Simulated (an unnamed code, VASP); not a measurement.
# In2S3 (alpha-In2S3 ferroelectric layer monolayer): VASP beside the unnamed code

Wanted: the spread between two codes on one cell, functional and k mesh. Of the first pair: The structure shown is the start of the unnamed-code relaxation below; VASP solves that cell, so the two are compared at the walk's first step.

Main program and level: unnamed code; plane waves, with VASP 6.6.1 beside it; PBE with D3(BJ).

### Step 1. The starting structure

The cell holds 5 atoms: 3 S and 2 In. Cell: a = 3.940 Å, b = 3.940 Å, c = 44.225 Å, α = 90.0°, β = 90.0°, γ = 120.0°. Vacuum lies along c.

### Step 2. The unnamed code: relaxation, PBE with D3(BJ)

The unnamed code runs on its PAW soft_1 files.

The two programs are compared at the cell with which this relaxation starts, whose forces are those of its first step.

Input file input.yaml:

```yaml
crystal:
  lattice:
    - [3.94, 0.0, 0.0]
    - [-1.97, 3.4121400909, 0.0]
    - [0.0, 0.0, 44.2250659216]
  atoms:
    - { symbol: S, position: [0.0, 0.0, 0.4250982923] }
    - { symbol: In, position: [0.3333333333, 0.6666666667, 0.4530998919] }
    - { symbol: S, position: [0.3333333333, 0.6666666667, 0.5089505718] }
    - { symbol: In, position: [0.6666666667, 0.3333333333, 0.5466371936] }
    - { symbol: S, position: [0.0, 0.0, 0.5749017077] }
  periodic: [true, true, false]
kpoints:
  mp_grid: { grid: [12, 12, 1] }
hamiltonian:
  xc: pbe
  dispersion: d3bj
  pseudopotentials: { kind: paw, paw: { folder: soft_1 } }
scf:
  occupations: { method: fermi_dirac, width: 0.05 }
  convergence: { dr2_threshold: 1.0e-09 }
relax:
  f_tol: 0.004
  max_steps: 90
  cell: {}
output:
  write_potential: true
  write_density: true
  volumetric_format: npy
```

Launch:

```sh
$ dft run input.yaml --threads 2 --pin off --max-ram 3072MiB --backend cpu --events-out ev --progress --plain --runs-dir out
```

Numbers of over 12 decimals in the logs are rounded to 6 here.

Output:

```text
Warning: relax.cell: scf.convergence.dr2_threshold = 1e-9 eV is looser than the 1.8090195166e-10 eV advised for a relaxation that steers and ends on the stress (1e-10 eV for each atom of the cell: 5, times the square of relax.cell.stress_2d_tol = 0.05 N/m over 16.6 Å (the atoms' height at the walk's start and 5 Å past either face), 3.008e-2 GPa, over a crystal's default 0.05). What an SCF threshold leaves in a stress goes as its square root, and in the free energy as the threshold itself, and one threshold admits the most on a small cell: [figures from the program's tests cut] Set scf.convergence.dr2_threshold to 1.8090195166e-10 eV or tighter. [rest of the remark cut]
Engine: dft, aarch64-unknown-linux-gnu
Pseudopotentials: kind: paw
Pseudopotential: S, paw, valence charge 6, recommended cutoff 420 eV (normal), soft_1/S.paw
Pseudopotential: In, paw, valence charge 13, recommended cutoff 420 eV (normal), soft_1/In.paw
Functional definition: PBE
  parameter kappa = 0.804
  parameter beta = 0.066725
  exchange = pbe_x(kappa = kappa, mu = beta*pi^2/3)
  correlation = pbe_c(beta = beta)
Crystal: 5 atoms, lattice volume = 594.554 Å³
Basis set: ecut = 420 eV, 11739 PW (Γ), exchange–correlation on 54×54×600 points (8 copies of the dense FFT grid, shifted against one another)
Bands: 27, of which v1, the nominal top of the filled ones, is band 22 counted from 1 (21 counted from 0)
Symmetry: 6 space group operations
Space group: P3m1 (ITA 156), of the structure as read, at distance tolerance 8.4e-5 Å
k-points: 19 of 144 (time reversal used)
Non-local potential: S, projectors of the file, l = 0: 2, l = 1: 2, l = 2: 1
Non-local potential: In, projectors of the file, l = 0: 2, l = 1: 2, l = 2: 2, l = 3: 1
PAW form: soft (Blöchl's): semilocal exchange-correlation on the pseudo side does not see the compensation charge
PAW one-centre angular grid: S, 110 points (default); XC on 64 Gauss nodes
PAW one-centre angular grid: In, 590 points (default); XC on 64 Gauss nodes
Initial density: superposition of atomic densities (neutral atoms: chi_scale 0, normalization atom)
Initial wavefunctions: pseudopotential atomic-orbital guess
Functional: x = pbe(κ = 0.804, μ = 0.219515), c = pbe(β = 0.066725)
SCF iter   1: F=—  HF=-13907.057181 eV  |F-HF|=—  |Δ(HF+E_count)|=         —  Δρ=1.90e-2  dr2=5.05e0  ethr=3.10e-3  ⟨swp⟩=17.4  Hψ=4468  notcnv=0
preconditioner: auto → Resta (q_TF=auto, 1.768 Å⁻¹)  ε∞=1.7  [insulator: Δε(μ)=2.132 eV  Ē_g=12.524 eV  σ=0.050 eV  W_gap=1.00  n_scr=24 (ndim 8)  ℏωp=10.1 eV  f_vac=0.760  D(μ)=0.00/eV (n_scr^D=0)  ε∞_Penn≈1.7  vacuum switching on, ρ_ref=1.1e-2 e/Å³]
SCF iter   2: F=—  HF=-13906.272091 eV  |F-HF|=—  |Δ(HF+E_count)|=   7.85e-1  Δρ=1.13e-2  dr2=8.81e0  ethr=3.10e-3  ⟨swp⟩=6.1  Hψ=1662  notcnv=0  defer=17
preconditioner: auto → LDOS  [metal: Δε(μ)=0.116 eV  Ē_g=12.572 eV  σ=0.050 eV  W_gap=0.47  n_scr=24 (ndim 8)  ℏωp=10.1 eV  f_vac=0.763  D(μ)=1.02/eV (n_scr^D=6)  β→1.0]
SCF iter   3: F=—  HF=-13905.817789 eV  |F-HF|=—  |Δ(HF+E_count)|=   4.54e-1  Δρ=5.33e-3  dr2=5.32e-1  ethr=3.10e-3  ⟨swp⟩=4.8  Hψ=1011  notcnv=0
SCF iter   4: F=—  HF=-13905.832324 eV  |F-HF|=—  |Δ(HF+E_count)|=   1.45e-2  Δρ=3.25e-3  dr2=4.47e-1  ethr=1.21e-3  ⟨swp⟩=5.1  Hψ=1373  notcnv=0  defer=14
SCF iter   5: F=—  HF=-13905.764407 eV  |F-HF|=—  |Δ(HF+E_count)|=   6.79e-2  Δρ=1.08e-3  dr2=1.57e-2  ethr=1.02e-3  ⟨swp⟩=4.5  Hψ=958  notcnv=0  defer=9
SCF iter   6: F=—  HF=-13905.761655 eV  |F-HF|=—  |Δ(HF+E_count)|=   2.75e-3  Δρ=4.23e-4  dr2=2.41e-3  ethr=3.57e-5  ⟨swp⟩=3.7  Hψ=1395  notcnv=0  defer=9
SCF iter   7: F=—  HF=-13905.761358 eV  |F-HF|=—  |Δ(HF+E_count)|=   2.97e-4  Δρ=1.40e-4  dr2=2.15e-4  ethr=5.48e-6  ⟨swp⟩=3.2  Hψ=1019  notcnv=0  defer=9
SCF iter   8: F=—  HF=-13905.761374 eV  |F-HF|=—  |Δ(HF+E_count)|=   1.58e-5  Δρ=6.23e-5  dr2=4.56e-5  ethr=4.90e-7  ⟨swp⟩=2.8  Hψ=1058  notcnv=0  defer=9
SCF iter   9: F=—  HF=-13905.761285 eV  |F-HF|=—  |Δ(HF+E_count)|=   8.87e-5  Δρ=2.25e-5  dr2=2.52e-6  ethr=1.04e-7  ⟨swp⟩=2.7  Hψ=890  notcnv=0  defer=9
SCF iter  10: F=—  HF=-13905.761272 eV  |F-HF|=—  |Δ(HF+E_count)|=   1.32e-5  Δρ=6.99e-6  dr2=8.95e-7  ethr=5.72e-9  ⟨swp⟩=2.9  Hψ=1049  notcnv=0  defer=9
[...]
SCF iter   7: F=—  HF=-13905.876831 eV  |F-HF|=—  |Δ(HF+E_count)|=   7.23e-9  Δρ=8.10e-7  dr2=5.42e-9  ethr=1.33e-10  ⟨swp⟩=3.3  Hψ=1100  notcnv=0
SCF iter   8: F=-13905.876831 eV  HF=-13905.876831 eV  |F-HF|=4.37e-10  |Δ(HF+E_count)|=   2.64e-9  Δρ=2.68e-7  dr2=4.42e-10  ethr=2.27e-12  ⟨swp⟩=10.1  Hψ=4865  notcnv=0
SCF 5 converged in 8 iterations: F = -13905.876831 eV  dr2 = 4.42e-10
relax step   5: F+E_penalty+E_count = -13905.87683105 eV  Δ(F+E_penalty+E_count) = -2.757e-4 eV  max|allowed force component| = 3.357e-3 eV/Å  Δτ_max = 0.0031 Å  P = -0.011 N/m  Ω = 577.113 Å³  energy of the carried Pulay correction = +4.598e-4 eV  fix = [c, alpha, beta]  reactions: c -0.000 N/m  (8 SCF iters, accepted)
Initial wavefunctions: pseudopotential atomic-orbital guess (no wavefunctions were taken with the density)
iter 1 solved again at ethr=2.11e-6 eV; its pass at ethr=3.10e-3 eV (dr2=9.27e-4 eV) is discarded
SCF iter   1: F=—  HF=-13905.876458 eV  |F-HF|=—  |Δ(HF+E_count)|=         —  Δρ=1.64e-5  dr2=7.59e-7  ethr=2.11e-6  ⟨swp⟩=4.4  Hψ=6592  notcnv=0
eigensolver tolerance schedule: the retry pair's looser diagonalisation over-reported the residual by 1220.94 of it (diagonalisation noise at 4.91 of the residual, at the tolerance the schedule requests for it); recorded, not acted on — ethr = c·dr2/N_el stays at c = 1.0e-1
preconditioner: auto → Resta (q_TF=auto, 1.777 Å⁻¹)  ε∞=1.6  [insulator: Δε(μ)=1.228 eV  Ē_g=13.051 eV  σ=0.050 eV  W_gap=1.00  n_scr=24 (ndim 8)  ℏωp=10.3 eV  f_vac=0.770  D(μ)=0.00/eV (n_scr^D=0)  ε∞_Penn≈1.6  vacuum switching on, ρ_ref=1.2e-2 e/Å³]
SCF iter   2: F=—  HF=-13905.876378 eV  |F-HF|=—  |Δ(HF+E_count)|=   8.05e-5  Δρ=9.36e-6  dr2=1.30e-6  ethr=1.73e-9  ⟨swp⟩=5.4  Hψ=1862  notcnv=0
SCF iter   3: F=—  HF=-13905.876377 eV  |F-HF|=—  |Δ(HF+E_count)|=   1.11e-7  Δρ=5.73e-6  dr2=5.38e-7  ethr=1.73e-9  ⟨swp⟩=2.4  Hψ=771  notcnv=0
SCF iter   4: F=—  HF=-13905.876377 eV  |F-HF|=—  |Δ(HF+E_count)|=   5.64e-9  Δρ=3.16e-6  dr2=2.19e-7  ethr=1.22e-9  ⟨swp⟩=2.5  Hψ=681  notcnv=0
SCF iter   5: F=—  HF=-13905.876377 eV  |F-HF|=—  |Δ(HF+E_count)|=   1.09e-8  Δρ=1.80e-6  dr2=1.67e-8  ethr=4.97e-10  ⟨swp⟩=2.0  Hψ=615  notcnv=0
SCF iter   6: F=—  HF=-13905.876377 eV  |F-HF|=—  |Δ(HF+E_count)|=   2.90e-9  Δρ=9.53e-7  dr2=4.89e-9  ethr=3.80e-11  ⟨swp⟩=3.1  Hψ=1006  notcnv=0
SCF iter   7: F=-13905.876377 eV  HF=-13905.876377 eV  |F-HF|=5.04e-10  |Δ(HF+E_count)|=  1.04e-10  Δρ=3.02e-7  dr2=8.21e-10  ethr=2.27e-12  ⟨swp⟩=14.6  Hψ=5354  notcnv=0
SCF 6 converged in 7 iterations: F = -13905.876377 eV  dr2 = 8.21e-10
relax step   6: F+E_penalty+E_count = -13905.87637742 eV  Δ(F+E_penalty+E_count) = +4.536e-4 eV  max|allowed force component| = 3.324e-3 eV/Å  Δτ_max = 0.0000 Å  P = -0.012 N/m  Ω = 577.113 Å³  fix = [c, alpha, beta]  reactions: c -0.000 N/m  stress off target by 1.21e-2 N/m on what of the cell is left free  SCF on the basis re-selected at this cell (its energy is not comparable with the rows above)  (7 SCF iters)
basis re-selected at this cell: Δ(F+E_penalty+E_count) = +4.536e-4 eV, ΔP = -0.001 N/m vs the last step (what re-selecting the basis moved, of the pressure what is left beyond the Pulay correction that the steps carried, after the strain that the cell walked since its last selection, with what the two solves' SCF thresholds leave and, on support functions, any second-order correction that the steps lacked; it is no m [...]
WARN: The input density's exchange-correlation potential varies sharply where the density is thin. Do not read a vacuum level from v_tot or v_xc, or from such a field of the output density. On a cell that repeats whose density bears no net charge and no dipole along the vacuum's axis use v_es (v_loc + v_h of the components); under efield.dipole_correction with no amplitude use v_es + v_field, which holds any external [...]
SCF converged after 7 iterations
Free energy (F): -13905.876377 eV
Harris-Foulkes:  -13905.876377 eV  (|F-HF|=5.04e-10)
Internal energy: -13905.876377 eV  (E = F + TS)
E sigma→0 (E₀):  -13905.876377 eV
Entropy (-TS):   -0.000000 eV (-0.000 meV/atom)
Fermi energy:    -5.614903 eV
--- Per-component energies (eV) ---
  E_band       = -669.108208
  E_kinetic    = 752.932379
  E_local      = -115187.548788  (includes V_loc(G=0)·N_el)
  E_nonlocal   = 759.647069
  E_hartree    = 57009.049243
  E_xc         = -549.629623
  E_vxc        = -423.221998  (∫ρ·V_xc dr)
  E_paw        = -10248.385994  (= ΣΔE_a)
  E_vpaw       = -589.019546  (= ΣTr[D̂ρ^β])
  E_aug_tail   = 0.000300  (compensation charges beyond the density's cutoff)
  E_ewald      = 53559.235964
  E_disp       = -1.176928  (pairwise vdW)
  E_smearing   = -0.000000  (= −TS)
  E_closure    = -0.000000  (closes the sum)
  Σ components = -13905.876377   (vs F -13905.876377, Δ=0.00e0)
--- Forces (eV/Å), atoms counted from 1 ---
  atom   1  S      0.00000000    -0.00000000    -0.00014558
  atom   2  In     0.00000000     0.00000000    -0.00116044
  atom   3  S     -0.00000000     0.00000000     0.00332466
  atom   4  In    -0.00000000    -0.00000000    -0.00221570
  atom   5  S      0.00000000     0.00000000     0.00020214
  max |Σ_I F_I| component: 5.09e-6 eV/Å
--- 2D stress c σ (N/m, compression-positive) ---
       -0.012081      -0.000000      -0.000000
        0.000000      -0.012081      -0.000000
       -0.000000      -0.000000      -0.000000
  P = ½ c Tr σ = -0.0121 N/m
--- Band table (eV; the first three rows and the last of 19) ---
  k-point 0: bands = [... 18 lower, -6.7276, -6.7276, -6.3416, -6.3416, -5.0724, -3.5212, -2.0313, -1.1485, ... 1 higher]
  k-point 1: bands = [... 18 lower, -6.9265, -6.8654, -6.5659, -6.3113, -4.7675, -3.2406, -1.7536, -1.3515, ... 1 higher]
  k-point 2: bands = [... 18 lower, -7.2607, -7.1566, -6.8137, -6.3005, -4.2446, -2.8992, -1.9749, -1.1378, ... 1 higher]
  k-point 18: bands = [... 18 lower, -8.4578, -8.3789, -7.6942, -6.5141, -3.4249, -3.2292, -1.8430, -0.9827, ... 1 higher]
  the weakly bound empty levels are not read free of the cell's end (no_gap_told)
--- Relaxed structure (5 steps of the walk, 5 accepted, 1 SCFs on fresh bases) ---
  F+E_penalty+E_count = -13905.87637742 eV   max|allowed force component| = 3.324e-3 eV/Å   (the final SCF, on the basis selected at the relaxed cell)
  cell:  # Å, volume = 577.1132 Å³
    - [3.881780, 0, 0]
    - [-1.940890, 3.361720, 0]
    - [0, 0, 44.2250659216]
  atoms:
    - { symbol: S, position: [-1.1080263006969698e-17, -3.3306690739077814e-17, 0.428086] }
    - { symbol: In, position: [0.333333, 0.666667, 0.454349] }
    - { symbol: S, position: [0.333333, 0.666667, 0.508503] }
    - { symbol: In, position: [0.666667, 0.333333, 0.545098] }
    - { symbol: S, position: [-1.760778365080596e-17, -3.3306690739077814e-17, 0.572651] }
```

Wall time 92 s (2 threads of Arm Neoverse V2, shared host); peak memory 0.77 GiB.

### Step 3. VASP: single point, PBE with D3(BJ), start cell, pair 1

The same cell, functional, mesh and smearing now go to VASP, with its own data sets.

Lines of VASP's logs that name or quote its potential files are left out.

Input file INCAR:

```
SYSTEM = In2S3
PREC = Accurate
ENCUT = 400
EDIFF = 1E-06
NELM = 120
ISMEAR = -1
SIGMA = 0.05
LREAL = .FALSE.
ALGO = Normal
GGA = PE
IVDW = 12
NBANDS = 28
LORBIT = 11
LWAVE = .FALSE.
LCHARG = .FALSE.
ISIF = 2
LDIPOL = .TRUE.
IDIPOL = 3
DIPOL = 0.5 0.5 0.502
LVHAR = .TRUE.
LASPH = .TRUE.
GGA_COMPAT = .FALSE.
EFERMI = MIDGAP
NELMDL = -8
KPAR = 2
```

Input file POSCAR:

```
In2S3
1.0
    3.9400000000      0.0000000000      0.0000000000
   -1.9700000000      3.4121400000      0.0000000000
    0.0000000000      0.0000000000     44.2250660000
S In
3 2
Direct
    0.0000000000      0.0000000000      0.4250982915
    0.3333333333      0.6666666667      0.5089505802
    0.0000000000      0.0000000000      0.5749017085
    0.3333333333      0.6666666667      0.4530999004
    0.6666666667      0.3333333333      0.5466371944
```

Input file KPOINTS:

```
Automatic mesh
0
Gamma
12 12 1
0 0 0
```

The projector-augmented-wave data sets are S and In_d (PBE family, release 64).

Launch:

```sh
$ mpirun -np 2 vasp_std
```

Output:

```text
[banner, memory and clock lines left out]
running    2 mpi-ranks, on    1 nodes
 distrk:  each k-point on    1 cores,    2 groups
 distr:  one band on    1 cores,    1 groups

 POSCAR found type information on POSCAR S In
 POSCAR found :  2 types and       5 ions
 LDA part: xc-table for (Slater+PW92), standard interpolation
 POSCAR, INCAR and KPOINTS ok, starting setup
 FFT: planning ... GRIDC
 FFT: planning ... GRID_SOFT
 FFT: planning ... GRID
 WAVECAR not read
 entering main loop
       N       E                     dE             d eps       ncg     rms          rms(c)
DAV:   1     0.326292823744E+03    0.32629E+03   -0.14936E+04  1320   0.963E+02
DAV:   2     0.248725635615E+02   -0.30142E+03   -0.29649E+03  1376   0.268E+02
DAV:   3    -0.196494965481E+02   -0.44522E+02   -0.44038E+02  1376   0.120E+02
DAV:   4    -0.213270535148E+02   -0.16776E+01   -0.16733E+01  1328   0.284E+01
DAV:   5    -0.213744313698E+02   -0.47378E-01   -0.47365E-01  1568   0.469E+00
DAV:   6    -0.213761251029E+02   -0.16937E-02   -0.16937E-02  1660   0.779E-01
DAV:   7    -0.213761460061E+02   -0.20903E-04   -0.20903E-04  1664   0.914E-02
DAV:   8    -0.213761468134E+02   -0.80732E-06   -0.80735E-06  1572   0.170E-02    0.961E+00
DAV:   9    -0.200992006533E+02    0.12769E+01   -0.28060E+00  1632   0.331E+01    0.705E+00
DAV:  10    -0.201049215388E+02   -0.57209E-02   -0.13631E+00  1600   0.828E+00    0.226E+00
DAV:  11    -0.200899065504E+02    0.15015E-01   -0.16972E-01  1540   0.434E+00    0.141E+00
DAV:  12    -0.200905502663E+02   -0.64372E-03   -0.28905E-02  1384   0.101E+00    0.383E-01
DAV:  13    -0.200907141617E+02   -0.16390E-03   -0.39972E-03  1288   0.464E-01    0.217E-01
DAV:  14    -0.200909322516E+02   -0.21809E-03   -0.73954E-04  1584   0.212E-01    0.101E-01
[...]
DAV:  20    -0.200911889260E+02   -0.53217E-04   -0.34811E-06   896   0.861E-03    0.319E-03
DAV:  21    -0.200911977284E+02   -0.88024E-05   -0.19673E-07   860   0.313E-03    0.227E-03
DAV:  22    -0.200912237528E+02   -0.26024E-04   -0.94312E-07   868   0.316E-03    0.105E-03
DAV:  23    -0.200912315457E+02   -0.77929E-05   -0.35244E-07   892   0.295E-03    0.923E-04
DAV:  24    -0.200912334788E+02   -0.19331E-05   -0.28997E-08   744   0.124E-03    0.527E-04
DAV:  25    -0.200912371609E+02   -0.36821E-05   -0.34743E-08   768   0.112E-03    0.316E-04
DAV:  26    -0.200912393878E+02   -0.22269E-05   -0.25017E-08   784   0.902E-04    0.434E-04
DAV:  27    -0.200912400892E+02   -0.70143E-06   -0.65458E-09   704   0.549E-04
   1 F= -.21203558E+02 E0= -.21203557E+02  d E =-.108357E-05
```

(Part 1 of 2 ends here.)

[Lines on the potential files, build, host, timing and source positions are cut from VASP's logs without a mark.]

[Logs are printed without paths, hosts, clocks, repeated set-up lines and the standing remarks that a program may print on its own settings, such as how far it seeks lower states.]

[Hosts, paths, dates, database ids (printed as entryN), source tags and the programs' standing remarks are cut or masked in the printed files.]

[VASP runs that did not converge can be left out without a line of their own.]
